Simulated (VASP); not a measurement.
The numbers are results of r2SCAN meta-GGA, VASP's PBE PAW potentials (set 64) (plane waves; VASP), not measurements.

Input for VASP

POSCAR:
```
SnS
1
    0.0000000000     2.8980679313     2.8980679313
    2.8980679313     0.0000000000     2.8980679313
    2.8980679313     2.8980679313     0.0000000000
Sn S
1 1
Direct
  0.0000000000   0.0000000000   0.0000000000
  0.5000000000   0.5000000000   0.5000000000
```

### INCAR
```
# general
SYSTEM   =  SnS
PREC     =  Accurate
ENCUT    =  400
LREAL    =  .FALSE.
LASPH    =  .TRUE.

# electronic loop
EDIFF    =  1E-6
NELM     =  100
ALGO     =  Normal
LMAXMIX  =  4
LMIXTAU  =  .TRUE.

# smearing
ISMEAR   =  0
SIGMA    =  0.05

# functional
METAGGA  =  R2SCAN

# ions
IBRION   =  2
NSW      =  60
ISIF     =  3
EDIFFG   =  -0.01

# output
LWAVE    =  .FALSE.
LCHARG   =  .FALSE.
```

KPOINTS:
```
Automatic mesh
0
Gamma
7 7 7
0 0 0
```

POTCAR, in this order: Sn_d S (PBE.64 set). Program: vasp_std.

Q: Predict the energy per atom (σ→0), volume per atom.

A: 
| Property | Value |
|---|---|
| energy per atom (σ→0) | -16.768 eV/atom |
| volume per atom | 24.48 Å³/atom |

File OSZICAR:
```
...
DAV:   1    -0.335367609045E+02   -0.46949E-03   -0.10475E-02   692   0.173E+00    0.130E-01
DAV:   2    -0.335363865667E+02    0.37434E-03   -0.73283E-04   680   0.429E-01    0.541E-02
DAV:   3    -0.335363103313E+02    0.76235E-04   -0.22446E-04   714   0.262E-01    0.116E-02
DAV:   4    -0.335363168892E+02   -0.65580E-05   -0.19198E-05   572   0.513E-02    0.697E-03
DAV:   5    -0.335363154975E+02    0.13917E-05   -0.34088E-06   560   0.229E-02    0.383E-03
DAV:   6    -0.335363172329E+02   -0.17354E-05   -0.47592E-06   560   0.207E-02    0.188E-03
DAV:   7    -0.335363167970E+02    0.43596E-06   -0.14097E-06   432   0.121E-02
   3 F= -.33536317E+02 E0= -.33536317E+02  d E =-.297238E-03
```

The structure was generated: SnS was put into the rock salt type (Fm-3m), which need not be its known phase. This run relaxes it. Symmetry was kept, so distortions that lower it aren't found. The start is the result of an earlier pass.
